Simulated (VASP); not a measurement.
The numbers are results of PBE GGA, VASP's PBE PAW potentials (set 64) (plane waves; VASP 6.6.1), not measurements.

VASP ran on this input.

KPOINTS:
```
Automatic mesh
0
G
  11 11 11
0 0 0
```

**POSCAR**
```
NiO
1
    0.0000000000     2.0921230000     2.0921230000
    2.0921230000     0.0000000000     2.0921230000
    2.0921230000     2.0921230000     0.0000000000
Ni O
1 1
Direct
  0.0000000000   0.0000000000   0.0000000000
  0.5000000000   0.5000000000   0.5000000000
```

**INCAR**
```
# general
SYSTEM   =  NiO
PREC     =  Accurate
ENCUT    =  400
LREAL    =  .False.
LASPH    =  .True.

# electronic loop
EDIFF    =  1E-6
NELM     =  100
ALGO     =  Normal
LMAXMIX  =  4

# smearing
ISMEAR   =  -1
SIGMA    =  0.01

# functional
GGA      =  PE

# spin
ISPIN    =  2

# ions
ISIF     =  2

# output
LWAVE    =  .False.
LCHARG   =  .False.
LORBIT   =  11
```

POTCAR, in this order: Ni O (PBE.64 set). Program: vasp_std. The INCAR's line for the spin-polarised start is left out here.

At this cut-off the stress carries a Pulay error, which pulls relaxed volumes low. The run has a spin-polarised start. With one Ni atom in the cell, the order is ferromagnetic. NiO's ground state is antiferromagnetic and insulating, and this cell can't hold that order, so the gap and moment here are those of the ferromagnetic state.

Q: Predict the energy per atom (σ→0), cell moment, pressure, band gap (on the k-mesh).

A: 
| Item | Result |
|---|---|
| energy per atom (σ→0) | -554.2 kJ/mol of atoms |
| cell moment | 1.79 μB |
| band gap (on the k-mesh) | none (metal, semimetal or under 0.01 eV) |
| pressure | -1.60 GPa |

OSZICAR:
```
...
DAV:  10    -0.114875673324E+02   -0.15971E-02   -0.68868E-03  3556   0.111E+00    0.315E-01
DAV:  11    -0.114879814763E+02   -0.41414E-03   -0.57090E-04  4011   0.468E-01    0.187E-01
DAV:  12    -0.114879378341E+02    0.43642E-04   -0.52107E-04  3869   0.643E-01    0.110E-01
DAV:  13    -0.114880307063E+02   -0.92872E-04   -0.14003E-04  3411   0.295E-01    0.321E-02
DAV:  14    -0.114880166593E+02    0.14047E-04   -0.36647E-05  4096   0.143E-01    0.113E-02
DAV:  15    -0.114880197372E+02   -0.30779E-05   -0.61534E-06  3235   0.367E-02    0.243E-03
DAV:  16    -0.114880195440E+02    0.19322E-06   -0.22980E-07  1471   0.897E-03
   1 F= -.11488020E+02 E0= -.11487849E+02  d E =-.341109E-03  mag=     1.7869
```

The structure comes from a computed database's NiO entry; how it stands against other phases isn't given here. The cell was not relaxed at this level.
